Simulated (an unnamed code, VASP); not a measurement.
# Cross-check of TePb between VASP and the unnamed code, part 2 of 2

Aim: how closely do two programs agree when they are given the same cell, functional and k mesh? The cell is taken from a series of runs on this material, whose earlier steps may have relaxed, scaled, displaced or heated it; both programs get it as it stands.

VASP 6.6.1 and the unnamed code.

So far. Step 2 (unnamed code: single point, HSE06): The run ends at a pressure of -0.18 GPa.

## Step 3: VASP: single point, HSE06

Level of this step: HSE06; plane waves and PAW (Pb_d, Te) (VASP).

The same cell, functional, mesh and smearing now go to VASP, with its own data sets.

Lines of VASP's logs that name or quote its potential files are left out.

The run reads the wave functions of an earlier VASP run, which isn't shown here.

INCAR

```
SYSTEM = TePb
PREC = Accurate
ENCUT = 400
EDIFF = 1E-06
NELM = 100
ISMEAR = -1
SIGMA = 0.02
LREAL = .FALSE.
ALGO = Normal
LHFCALC = .TRUE.
AEXX = 0.25
GGA = PE
HFSCREEN = 0.208
LASPH = .TRUE.
NBANDS = 16
PRECFOCK = Fast
LORBIT = 11
LWAVE = .FALSE.
LCHARG = .FALSE.
KPAR = 8
ISIF = 2
```

POSCAR

```
TePb
1.0
    0.0000000000      3.2641526030      3.2641526030
    3.2641526030      0.0000000000      3.2641526030
    3.2641526030      3.2641526030      0.0000000000
Pb Te
1 1
Direct
    0.0000000000      0.0000000000      0.0000000000
    0.5000000000      0.5000000000      0.5000000000
```

KPOINTS

```
Automatic mesh
0
Gamma
5 5 5
0 0 0
```

The projector-augmented-wave data sets are Pb_d and Te (PBE family, release 64).

On the command line:

```bash
$ mpirun -np 8 vasp_std
```

Numbers of over 12 decimals in the logs are rounded to 6 here.

Log:

```text
[banner, memory and clock lines left out]
running    8 mpi-ranks, on    1 nodes
 distrk:  each k-point on    1 cores,    8 groups
 distr:  one band on    1 cores,    1 groups

 POSCAR found type information on POSCAR PbTe
 POSCAR found :  2 types and       2 ions
|                                                                             |
|           W    W    AA    RRRRR   N    N  II  N    N   GGGG   !!!           |
|           W    W   A  A   R    R  NN   N  II  NN   N  G    G  !!!           |
|           W    W  A    A  R    R  N N  N  II  N N  N  G       !!!           |
|           W WW W  AAAAAA  RRRRR   N  N N  II  N  N N  G  GGG   !            |
|           WW  WW  A    A  R   R   N   NN  II  N   NN  G    G                |
|           W    W  A    A  R    R  N    N  II  N    N   GGGG   !!!           |
|                                                                             |
|     For optimal performance we recommend to set                             |
|       NCORE = 2 up to number-of-cores-per-socket                            |
|     NCORE specifies how many cores store one orbital (NPAR=cpu/NCORE).      |
|     This setting can greatly improve the performance of VASP for DFT.       |
|     The default, NCORE=1 might be grossly inefficient on modern             |
|     multi-core architectures or massively parallel machines. Do your        |
|     Unfortunately you need to use the default for GW and RPA                |
|     calculations (for HF NCORE is supported but not extensively tested      |
|     yet).                                                                   |
|                                                                             |

 LDA part: xc-table for (Slater+PW92), standard interpolation
 found WAVECAR, reading the header
 POSCAR, INCAR and KPOINTS ok, starting setup
 FFT: planning ... GRIDC
 FFT: planning ... GRID_SOFT
 FFT: planning ... GRID
 reading WAVECAR
 the WAVECAR file was read successfully
 initial charge from wavefunction
 entering main loop
       N       E                     dE             d eps       ncg     rms          rms(c)
DAV:   1    -0.897105315955E+01   -0.89711E+01   -0.11592E+00   320   0.993E+00    0.909E+00
DAV:   2    -0.897815269587E+01   -0.70995E-02   -0.34776E-02   376   0.129E+00    0.584E+00
DAV:   3    -0.897660635121E+01    0.15463E-02   -0.25327E-03   408   0.523E-01    0.357E+00
DAV:   4    -0.897626180964E+01    0.34454E-03   -0.76126E-04   360   0.245E-01    0.215E+00
DAV:   5    -0.897620278250E+01    0.59027E-04   -0.16000E-04   384   0.117E-01    0.130E+00
DAV:   6    -0.897618042203E+01    0.22360E-04   -0.18267E-05   368   0.504E-02    0.781E-01
DAV:   7    -0.897617340956E+01    0.70125E-05   -0.55313E-06   360   0.237E-02    0.465E-01
DAV:   8    -0.897617251373E+01    0.89583E-06   -0.19623E-06   360   0.114E-02
   1 F= -.89761725E+01 E0= -.89761725E+01  d E =-.464863E-12
```

Hardware: 8 MPI ranks of Intel Xeon Platinum 8259CL at 2.50GHz (Skylake/Cascade Lake), shared host.

From OUTCAR (step 3):

```text
ion  position               nearest neighbor table
   1  0.000  0.000  0.000-   2 3.26   2 3.26   2 3.26   2 3.26   2 3.26   2 3.26
   2  0.500  0.500  0.500-   1 3.26   1 3.26   1 3.26   1 3.26   1 3.26   1 3.26

  LATTYP: Found a face centered cubic cell.
 ALAT       =     6.5283052060

 Subroutine GETGRP returns: Found 48 space group operations
 (whereof 48 operations were pure point group operations)

The static configuration has the point symmetry O_h .

 Found     10 irreducible k-points:

   k-points           NKPTS =     10   k-points in BZ     NKDIM =    125   number of bands    NBANDS=     16

   dimension x,y,z NGX =    30 NGY =   30 NGZ =   30
   dimension x,y,z NGXF=    60 NGYF=   60 NGZF=   60

   ENCUT  =  400.0 eV  29.40 Ry    5.42 a.u.   7.53  7.53  7.53*2*pi/ulx,y,z

   NELECT =      20.0000    total number of electrons

 k-points in reciprocal lattice and weights: Automatic mesh
   0.00000000  0.00000000  0.00000000       0.008
   0.20000000  0.00000000  0.00000000       0.064
   0.40000000  0.00000000  0.00000000       0.064
   0.20000000  0.20000000  0.00000000       0.048
   0.40000000  0.20000000  0.00000000       0.192
  -0.40000000  0.20000000  0.00000000       0.192
  -0.20000000  0.20000000  0.00000000       0.096
   0.40000000  0.40000000  0.00000000       0.048
  -0.40000000  0.40000000  0.00000000       0.096
  -0.40000000  0.40000000  0.20000000       0.192

  exchange ACFDT corr.  =         0.00000000  see jH, gK, PRB 81, 115126

 average (electrostatic) potential at core
       1 -86.3291       2 -84.6430

 E-fermi :   5.3117

 k-point     1 :       0.0000    0.0000    0.0000
  band No.  band energies     occupation
    ...
      6      -8.0469      2.00000
      7      -1.0514      2.00000
      8       3.4979      2.00000
      9       3.4979      2.00000
     10       3.4979      2.00000
     11       9.6807      0.00000
     12       9.6807      0.00000
     13       9.6807      0.00000
     14      11.3958      0.00000
     15      11.3958      0.00000
    ...

 k-point     2 :       0.2000    0.0000    0.0000
  band No.  band energies     occupation
    ...
      6      -7.6883      2.00000
      7      -2.1312      2.00000
      8       3.6060      2.00000
      9       3.6060      2.00000
     10       4.0705      2.00000
     11       8.0369      0.00000
     12       8.3573      0.00000
     13       8.3573      0.00000
     14      11.3444      0.00000
     15      12.1492      0.00000
    ...

 k-point     3 :       0.4000    0.0000    0.0000
  band No.  band energies     occupation
    ...
      6      -6.8003      2.00000
      7      -3.8811      2.00000
      8       3.8813      2.00000
      9       3.8813      2.00000
     10       4.7870      2.00000
     11       6.4035      0.00000
     12       6.9131      0.00000
     13       6.9131      0.00000
     14      12.9884      0.00000
     15      14.1128      0.00000
    ...

  Total       -0.1634752     -0.1634752     -0.1634752      0.0000000      0.0000000      0.0000000
  in kB       -3.7654867     -3.7654867     -3.7654867      0.0000000      0.0000000      0.0000000
  external PRESSURE =      -3.7654867 kB  Pullay stress =       0.0000000 kB

  energy-cutoff  :      400.00
  volume of cell :       69.56
      direct lattice vectors                 reciprocal lattice vectors
     0.000000000  3.264152603  3.264152603    -0.153179113  0.153179113  0.153179113
     3.264152603  0.000000000  3.264152603     0.153179113 -0.153179113  0.153179113
     3.264152603  3.264152603  0.000000000     0.153179113  0.153179113 -0.153179113

 POSITION                                       TOTAL-FORCE (eV/Angst)
 -----------------------------------------------------------------------------------
      0.00000      0.00000      0.00000         0.000000      0.000000     -0.000000
      3.26415      3.26415      3.26415         0.000000      0.000000      0.000000
 -----------------------------------------------------------------------------------
    total drift:                                0.000005     -0.000056     -0.000044

  FREE ENERGIE OF THE ION-ELECTRON SYSTEM (eV)
  ---------------------------------------------------
  free  energy   TOTEN  =        -8.9761725137 eV

  energy  without entropy=       -8.9761725137  energy(sigma->0) =       -8.97617251

 total charge
# of ion       s       p       d       tot
------------------------------------------
    1        1.494   0.521   9.836  11.851
    2        1.332   2.148   0.015   3.495
--------------------------------------------------
tot          2.826   2.669   9.851  15.346

[... 3 further parts left out ...]
```

The run ends at a pressure of -0.38 GPa.

## Step 4: Side by side

Known differences besides the potentials themselves: exact exchange at q = 0 is treated differently, which shows on coarse meshes; VASP keeps PBE cores, the unnamed code makes them for the functional; the data sets hold 30 valence electrons in the unnamed code (on its PAW soft_1 files) and 20 in VASP; the cutoff is 600 eV in the unnamed code and 400 eV in VASP; VASP takes a coarser grid for exact exchange (PRECFOCK = Fast). Total energies have different zeros and are not compared.

The two programs side by side:

```tsv
quantity	unnamed code	VASP	difference
pressure (GPa)	-0.18	-0.38	+0.20
gap on the k mesh (eV)	1.646	1.617	+0.029
```

A gap on the mesh is an upper bound, since the band edges may lie between its points; neither run holds spin-orbit coupling, which can move the band edges of a compound of Pb.

## Step 5: What came out

```json
{
 "difference in gap on the k mesh (single point, HSE06)": "0.029 eV"
}
```

**Reading.** The difference in gap on the k mesh is 0.029 eV (single point, HSE06), within the 0.08 eV picked in this series as the mark of a large difference. The data sets hold unlike numbers of valence electrons (30 in the unnamed code and 20 in VASP), so part of the differences may come from the potentials. How closely two codes agree says nothing of how well the functional describes the real material.

[Lines on the potential files, build, host, timing and source positions are cut from VASP's logs without a mark.]

[Logs are printed without paths, hosts, clocks, repeated set-up lines and the standing remarks that a program may print on its own settings, such as how far it seeks lower states.]

[Hosts, paths, dates, database ids (printed as entryN), source tags and the programs' standing remarks are cut or masked in the printed files.]

[VASP runs that did not converge can be left out without a line of their own.]
